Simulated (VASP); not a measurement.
Consider the following.

```
CELL_PARAMETERS angstrom
      0.00000     2.33580     2.33580
      2.33580     0.00000     2.33580
      2.33580     2.33580     0.00000
ATOMIC_POSITIONS crystal
  Zr 0.00000 0.00000 0.00000
  N  0.50000 0.50000 0.50000
```

Calculation: PBE GGA, VASP's PBE PAW potentials (set 64) (plane waves; VASP). Settings: 520 eV cut-off, 10×10×10 Γ-centred mesh, first-order Methfessel-Paxton smearing of 0.10 eV, potentials Zr_sv N.

Give the stress tensor in GPa (positive for a compressed cell).

```
-10.91    0.00    0.00
  0.00  -10.91    0.00
  0.00    0.00  -10.91
```
The pressure is its mean diagonal, -10.91 GPa.

The compound is ZrN in the rock salt structure. The cell was not relaxed at this level. The electron count is odd and the run is not spin-polarised, which forces a metal.
